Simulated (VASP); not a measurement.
The input files of a VASP run:

KPOINTS:
```
Automatic mesh
0
Gamma
9 9 9
0 0 0
```

**INCAR**
```
SYSTEM = FeAl
PREC = Accurate
ENCUT = 400
EDIFF = 1E-3
NELM = 100
ALGO = Normal
LREAL = .FALSE.
LASPH = .TRUE.
ISMEAR = 1
SIGMA = 0.1
GGA = PE
LMAXMIX = 4
LWAVE = .FALSE.
LCHARG = .FALSE.
ISIF = 3
IBRION = 2
NSW = 40
EDIFFG = -0.001
```

### POSCAR
```
FeAl
1
    2.9682000000     0.0000000000     0.0000000000
    0.0000000000     2.9682000000     0.0000000000
    0.0000000000     0.0000000000     2.9682000000
Al Fe
1 1
Direct
  0.5404285426   0.5168452261   0.5000000000
  0.0000000000   0.0000000000   0.0000000000
```

POTCAR, in this order: Al Fe (PBE.64 set). Program: vasp_std.

Q: What happens when VASP runs on this input?

A: There is a fault: EDIFF is too loose for the force threshold. The run did not converge; its last values are not results. Against the sound run, the energy per atom (σ→0) hardly moves; the pressure falls by 0.51 GPa; the largest force rises by 0.009 eV/Å; the volume goes up by 0.4 %.

File standard output:
```
...
  33 F= -.12631332E+02 E0= -.12631409E+02  d E =-.383965E-04
 curvature:  -0.00 expect dE=-0.132E-06 dE for cont linesearch -0.132E-06
 ZBRENT: accuracy reached
 trial: gam=-0.01669 g(F)=  0.103E-04 g(S)=  0.108E-02 ort = 0.116E-02 (trialstep = 0.305E-01)
 search vector abs. value=  0.105E-02
 bond charge predicted
       N       E                     dE             d eps       ncg     rms          rms(c)
DAV:   1    -0.126313739286E+02   -0.42103E-04   -0.17645E-04  1845   0.263E-01    0.262E-02
DAV:   2    -0.126313774779E+02   -0.35493E-05   -0.26658E-04  1845   0.286E-01
  34 F= -.12631377E+02 E0= -.12631450E+02  d E =-.456307E-04
 trial-energy change:   -0.000046  1 .order   -0.000009   -0.000033    0.000014
 step:   0.0212(harm=  0.0212)  dis= 0.00001  next Energy=   -12.631343 (dE=-0.113E-04)
 bond charge predicted
       N       E                     dE             d eps       ncg     rms          rms(c)
DAV:   1    -0.126313561498E+02    0.17779E-04   -0.34749E-05  1845   0.862E-02    0.538E-03
DAV:   2    -0.126313563959E+02   -0.24614E-06   -0.18696E-05  1845   0.690E-02
  35 F= -.12631356E+02 E0= -.12631434E+02  d E =-.245487E-04
 curvature:  -0.01 expect dE=-0.221E-04 dE for cont linesearch -0.220E-04
 ZBRENT: interpolating
 opt :   0.0283  next Energy=   -12.631378 (dE=-0.462E-04)
 bond charge predicted
       N       E                     dE             d eps       ncg     rms          rms(c)
DAV:   1    -0.126313639224E+02   -0.77726E-05   -0.24702E-06  1845   0.192E-02    0.714E-03
DAV:   2    -0.126313643724E+02   -0.45001E-06   -0.20951E-05  1845   0.791E-02
  36 F= -.12631364E+02 E0= -.12631440E+02  d E =-.325251E-04
 curvature:  -0.00 expect dE=-0.954E-07 dE for cont linesearch -0.949E-07
 ZBRENT: interpolating
 opt :   0.0295  next Energy=   -12.631378 (dE=-0.459E-04)
 bond charge predicted
       N       E                     dE             d eps       ncg     rms          rms(c)
DAV:   1    -0.126313648244E+02   -0.90204E-06   -0.97868E-06  1845   0.590E-02    0.174E-03
DAV:   2    -0.126313648476E+02   -0.23191E-07   -0.50908E-07  1845   0.123E-02
  37 F= -.12631365E+02 E0= -.12631441E+02  d E =-.330004E-04
 curvature:  -0.00 expect dE=-0.566E-06 dE for cont linesearch -0.566E-06
 ZBRENT: accuracy reached
 trial: gam=-0.06024 g(F)=  0.962E-05 g(S)=  0.945E-03 ort = 0.100E-02 (trialstep = 0.303E-01)
 search vector abs. value=  0.837E-03
 bond charge predicted
       N       E                     dE             d eps       ncg     rms          rms(c)
DAV:   1    -0.126313999393E+02   -0.35115E-04   -0.14155E-04  1845   0.235E-01    0.236E-02
DAV:   2    -0.126314027922E+02   -0.28529E-05   -0.21315E-04  1845   0.255E-01
  38 F= -.12631403E+02 E0= -.12631475E+02  d E =-.379446E-04
 trial-energy change:   -0.000038  1 .order   -0.000009   -0.000027    0.000010
 step:   0.0223(harm=  0.0223)  dis= 0.00001  next Energy=   -12.631375 (dE=-0.996E-05)
 bond charge predicted
       N       E                     dE             d eps       ncg     rms          rms(c)
DAV:   1    -0.126313863045E+02    0.13635E-04   -0.32174E-05  1845   0.868E-02    0.388E-03
DAV:   2    -0.126313864555E+02   -0.15100E-06   -0.10771E-05  1845   0.516E-02
  39 F= -.12631386E+02 E0= -.12631464E+02  d E =-.216079E-04
 curvature:  -0.01 expect dE=-0.178E-04 dE for cont linesearch -0.178E-04
 ZBRENT: interpolating
 opt :   0.0286  next Energy=   -12.631403 (dE=-0.382E-04)
 bond charge predicted
       N       E                     dE             d eps       ncg     rms          rms(c)
DAV:   1    -0.126313922437E+02   -0.59392E-05   -0.17251E-06  1845   0.165E-02    0.593E-03
DAV:   2    -0.126313925566E+02   -0.31287E-06   -0.13994E-05  1845   0.649E-02
  40 F= -.12631393E+02 E0= -.12631468E+02  d E =-.277090E-04
 curvature:  -0.00 expect dE=-0.669E-07 dE for cont linesearch -0.667E-07
 ZBRENT: interpolating
 opt :   0.0297  next Energy=   -12.631403 (dE=-0.380E-04)
```

File OUTCAR:
```
------------------------ aborting loop because EDIFF is reached ----------------------------------------
  FORCE on cell =-STRESS in cart. coord.  units (eV):
  Direction    XX          YY          ZZ          XY          YZ          ZX
  --------------------------------------------------------------------------------------
  Total       -0.0762723     -0.0737062     -0.0733853     -0.0089411      0.0000000      0.0000000
  in kB       -5.1650468     -4.9912706     -4.9695375     -0.6054784      0.0000000      0.0000000
  external PRESSURE =      -5.0419516 kB  Pullay stress =       0.0000000 kB
  volume of cell :       23.66
      direct lattice vectors                 reciprocal lattice vectors
     2.871022220  0.000586657  0.000000000     0.348308012 -0.000069706  0.000000000
     0.000574508  2.870724972  0.000000000    -0.000071180  0.348344077  0.000000000
     0.000000000  0.000000000  2.870617426     0.000000000  0.000000000  0.348357113
 POSITION                                       TOTAL-FORCE (eV/Angst)
 -----------------------------------------------------------------------------------
      1.49326      1.45960      1.43531         0.008882      0.003799      0.000000
      0.05862      0.02444      0.00000        -0.008882     -0.003799      0.000000
 -----------------------------------------------------------------------------------
    total drift:                                0.000919      0.000461     -0.000000
  FREE ENERGIE OF THE ION-ELECTRON SYSTEM (eV)
  ---------------------------------------------------
  free  energy   TOTEN  =       -12.6313925566 eV

  energy  without entropy=      -12.6316191331  energy(sigma->0) =      -12.63146808
```
(Selected blocks of OUTCAR.)

To mend it, set EDIFF = 1E-7.

The mended run (PBE GGA, plane waves, VASP's PBE PAW potentials (set 64)) converges, and its OSZICAR ends with
```
  12 F= -.12631660E+02 E0= -.12631735E+02  d E =-.486405E-05
```

The compound is FeAl in the CsCl type structure. In the starting cell atoms are displaced from their ideal sites. The run is not spin-polarised, so no magnetic state was tried. The electron count is odd and the run is not spin-polarised, which forces a metal.
